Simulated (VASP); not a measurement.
VASP runs on KNbO3 (space group P4mm) share one base input (PBE GGA, plane waves, VASP's PBE PAW potentials (set 64)) and change the settings named in each case.

### INCAR
```
! general
SYSTEM  = KNbO3
PREC    = Accurate
ENCUT   = 520
LREAL   = F
LASPH   = T

! electronic loop
EDIFF   = 1E-6
NELM    = 100
ALGO    = Normal
LMAXMIX = 4

! smearing
ISMEAR  = 0
SIGMA   = 0.05

! functional
GGA     = PE

! ions
ISIF    = 2

! output
LWAVE   = F
LCHARG  = F
```

**KPOINTS**
```
Automatic mesh
0
Gamma
5 5 5
0 0 0
```

### POSCAR
```
KNbO3
1
    4.0129700000     0.0000000000     0.0000000000
    0.0000000000     4.0129700000     0.0000000000
    0.0000000000     0.0000000000     4.1102900000
K Nb O
1 1 3
Direct
  0.5000000000   0.5000000000   0.4999500000
  0.0000000000   0.0000000000   0.0149200000
  0.5000000000   0.0000000000   0.9741400000
  0.0000000000   0.5000000000   0.9741400000
  0.0000000000   0.0000000000   0.4716500000
```

POTCAR, in this order: K_sv Nb_sv O (PBE.64 set). Program: vasp_std.

| change | E(σ→0) (eV/atom) | pressure (GPa) | largest force (eV/Å) |
|---|---|---|---|
| base run | -7.7752 | -0.48 | 0.370 |
| GGA = PS | -8.1374 | … | … |
| GGA = 91 | -7.8239 | -0.62 | 0.315 |
| GGA removed, LMIXTAU = .TRUE., METAGGA = R2SCAN | -12.5512 | -4.40 | 0.514 |
| GGA removed, LMIXTAU = .TRUE., METAGGA = TPSS | -12.1184 | -1.39 | 0.182 |
| GGA = AM | -7.9252 | -4.94 | 0.534 |
| GGA = RE | -7.4314 | 2.48 | 0.394 |

Task: Fill in the missing entries.

Result: 
- GGA = PS, pressure (GPa): -5.62
- GGA = PS, largest force (eV/Å): 0.419

Energies of different potentials or functionals have different zeros.

Left out are runs that ran out of time, are held back, or changed the cell or the kind of run, fixed moments of cells without a moment, rows past the twelfth, gaps on odd meshes, pressures of charged cells and columns that move by less than the noise.

The structure comes from a computed database's KNbO3 entry (P4mm); how it stands against other phases isn't given here. The cell was not relaxed at this level, forces remain on its atoms.
